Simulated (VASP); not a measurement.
Method: PBE GGA, VASP's PBE PAW potentials (set 64) (plane waves; VASP 6.6.1).

A VASP calculation is set up with these files.

INCAR:
```
PREC = Accurate
ISMEAR = 0
SIGMA = 0.05   ! width (eV)
LASPH = .TRUE.
EDIFF = 1E-6   ! SCF stop (eV)
LREAL = .FALSE.   ! projection in real space or not
IBRION = 2   ! conjugate gradients
SYSTEM = PbSe
LMAXMIX = 4
EDIFFG = -0.01   ! ionic stop
LWAVE = .FALSE.
GGA = PE   ! PBE
LCHARG = .FALSE.
NELM = 100
ISIF = 3   ! ions, shape and volume
ENCUT = 480   ! plane-wave cut-off (eV)
NSW = 60
ALGO = Normal
```

### POSCAR
```
PbSe
1.0
  0.0000000000   3.0600000000   3.0600000000
  3.0600000000   0.0000000000   3.0600000000
  3.0600000000   3.0600000000   0.0000000000
Pb Se
1 1
Direct
  0.0000000000   0.0000000000   0.0000000000
  0.5000000000   0.5000000000   0.5000000000
```

KPOINTS:
```
Automatic mesh
0
Gamma
7 7 7
0 0 0
```

POTCAR, in this order: Pb_d Se (PBE.64 set). Program: vasp_std.

The run wrote:

OSZICAR:
```
       N       E                     dE             d eps       ncg     rms          rms(c)
DAV:   1     0.157366043756E+03    0.15737E+03   -0.92707E+03   560   0.136E+03
DAV:   2     0.403785806316E+01   -0.15333E+03   -0.14937E+03   584   0.344E+02
DAV:   3    -0.816919793138E+01   -0.12207E+02   -0.11932E+02   734   0.101E+02
DAV:   4    -0.845803831033E+01   -0.28884E+00   -0.28874E+00   618   0.187E+01
DAV:   5    -0.846686130518E+01   -0.88230E-02   -0.88229E-02   772   0.319E+00    0.278E+00
DAV:   6    -0.818123199360E+01    0.28563E+00   -0.75758E-01   782   0.700E+00    0.159E+00
DAV:   7    -0.817662775470E+01    0.46042E-02   -0.12629E-01   624   0.200E+00    0.862E-01
DAV:   8    -0.817995727754E+01   -0.33295E-02   -0.13304E-02   614   0.152E+00    0.150E-01
DAV:   9    -0.817956837665E+01    0.38890E-03   -0.25859E-03   836   0.596E-01    0.527E-02
DAV:  10    -0.817964037521E+01   -0.71999E-04   -0.20920E-04   590   0.106E-01    0.198E-02
DAV:  11    -0.817964644597E+01   -0.60708E-05   -0.74499E-05   700   0.100E-01    0.623E-03
DAV:  12    -0.817964671631E+01   -0.27035E-06   -0.45610E-06   716   0.182E-02
   1 F= -.81796467E+01 E0= -.81796467E+01  d E =-.817965E+01
       N       E                     dE             d eps       ncg     rms          rms(c)
DAV:   1    -0.886971467096E+01   -0.69007E+00   -0.23061E+01   686   0.932E+01    0.431E+00
DAV:   2    -0.830104444205E+01    0.56867E+00   -0.11720E+00   686   0.193E+01    0.165E+00
DAV:   3    -0.819711073966E+01    0.10393E+00   -0.46681E-01   686   0.116E+01    0.283E-01
DAV:   4    -0.819769908389E+01   -0.58834E-03   -0.10042E-02   566   0.113E+00    0.124E-01
DAV:   5    -0.819775722576E+01   -0.58142E-04   -0.26520E-03   668   0.752E-01    0.574E-02
DAV:   6    -0.819768053910E+01    0.76687E-04   -0.40682E-04   716   0.389E-01    0.947E-03
DAV:   7    -0.819768158047E+01   -0.10414E-05   -0.65932E-06   632   0.305E-02    0.457E-03
DAV:   8    -0.819768478429E+01   -0.32038E-05   -0.35378E-06   572   0.229E-02    0.141E-03
DAV:   9    -0.819768482454E+01   -0.40243E-07   -0.52066E-07   370   0.120E-02
   2 F= -.81976848E+01 E0= -.81976848E+01  d E =-.180381E-01
       N       E                     dE             d eps       ncg     rms          rms(c)
DAV:   1    -0.823905894009E+01   -0.41374E-01   -0.12488E+00   686   0.198E+01    0.106E+00
DAV:   2    -0.820500040873E+01    0.34059E-01   -0.69474E-02   686   0.484E+00    0.390E-01
DAV:   3    -0.819943293665E+01    0.55675E-02   -0.25204E-02   686   0.271E+00    0.746E-02
DAV:   4    -0.819951081362E+01   -0.77877E-04   -0.56640E-04   560   0.242E-01    0.276E-02
DAV:   5    -0.819952038319E+01   -0.95696E-05   -0.68170E-05   708   0.114E-01    0.145E-02
DAV:   6    -0.819952301858E+01   -0.26354E-05   -0.59245E-06   614   0.345E-02    0.203E-03
DAV:   7    -0.819952217165E+01    0.84694E-06   -0.42611E-07   286   0.818E-03
   3 F= -.81995222E+01 E0= -.81995222E+01  d E =-.198755E-01
```

**OUTCAR**
```
------------------------ aborting loop because EDIFF is reached ----------------------------------------
  FORCE on cell =-STRESS in cart. coord.  units (eV):
  Direction    XX          YY          ZZ          XY          YZ          ZX
  --------------------------------------------------------------------------------------
  Total        0.0072279      0.0072279      0.0072279     -0.0000000      0.0000000      0.0000000
  in kB        0.1928185      0.1928185      0.1928185     -0.0000000      0.0000000      0.0000000
  external PRESSURE =       0.1928185 kB  Pullay stress =       0.0000000 kB
  volume of cell :       60.06
      direct lattice vectors                 reciprocal lattice vectors
    -0.000000000  3.108234627  3.108234627    -0.160863017  0.160863017  0.160863017
     3.108234627 -0.000000000  3.108234627     0.160863017 -0.160863017  0.160863017
     3.108234627  3.108234627 -0.000000000     0.160863017  0.160863017 -0.160863017
  FREE ENERGIE OF THE ION-ELECTRON SYSTEM (eV)
  ---------------------------------------------------
  free  energy   TOTEN  =        -8.1995221716 eV

  energy  without entropy=       -8.1995221716  energy(sigma->0) =       -8.19952217

 reached required accuracy - stopping structural energy minimisation
```
(Selected blocks of OUTCAR.)

CONTCAR:
```
PbSe
   1.00000000000000
    -0.0000000000000000    3.1082346272877523    3.1082346272877523
     3.1082346272877523   -0.0000000000000000    3.1082346272877523
     3.1082346272877523    3.1082346272877523   -0.0000000000000000
  Pb              Se
     1     1
Direct
     0.0000000000000000    0.0000000000000000    0.0000000000000000
     0.5000000000000000    0.5000000000000000    0.5000000000000000
```

File OUTCAR:
```
 val. band max:        4.2718431590   @ k =   0.4286   0.0000   0.0000

 cond. band min:       5.1854015978   @ k =   0.4286   0.0000   0.0000


 Fermi energy:         4.4916536307

 k-point     1 :       0.0000    0.0000    0.0000
  band No.  band energies     occupation
      1     -12.2607      2.00000
      2     -12.2607      2.00000
      3     -12.2607      2.00000
      4     -12.2546      2.00000
      5     -12.2546      2.00000
      6      -8.7056      2.00000
      7      -1.8678      2.00000
      8       2.8354      2.00000
      9       2.8354      2.00000
     10       2.8354      2.00000
     11       9.1158      0.00000
     12       9.1158      0.00000
     13       9.1158      0.00000
     14      11.1226      0.00000

 k-point     2 :       0.1429    0.0000    0.0000
  band No.  band energies     occupation
      1     -12.2603      2.00000
      2     -12.2603      2.00000
      3     -12.2600      2.00000
      4     -12.2536      2.00000
      5     -12.2536      2.00000
      6      -8.5647      2.00000
      7      -2.2929      2.00000
      8       2.8848      2.00000
      9       2.8848      2.00000
     10       3.1225      2.00000
     11       7.9034      0.00000
     12       8.3519      0.00000
     13       8.3519      0.00000
     14      10.9196      0.00000

 k-point     3 :       0.2857    0.0000    0.0000
  band No.  band energies     occupation
      1     -12.2678      2.00000
      2     -12.2678      2.00000
      3     -12.2586      2.00000
      4     -12.2427      2.00000
      5     -12.2427      2.00000
      6      -8.1949      2.00000
      7      -3.1916      2.00000
      8       3.0259      2.00000
      9       3.0259      2.00000
     10       3.6869      2.00000
     11       6.3226      0.00000
     12       7.1730      0.00000
     13       7.1730      0.00000
     14      11.2940      0.00000

 k-point     4 :       0.4286    0.0000    0.0000
  band No.  band energies     occupation
...
```

Energy and stress use the plane-wave basis of the starting cell. Unless said otherwise, spin-orbit coupling is left out, though it shifts the bands of the heavy elements here.

The compound is PbSe in the rock salt structure. This run relaxes it. Its 7 × 7 × 7 Γ-centred mesh misses the L point, where PbSe has its band edges, so the band edges printed above are those of the mesh only and give too wide a gap. Symmetry was kept, so distortions that lower it aren't found.
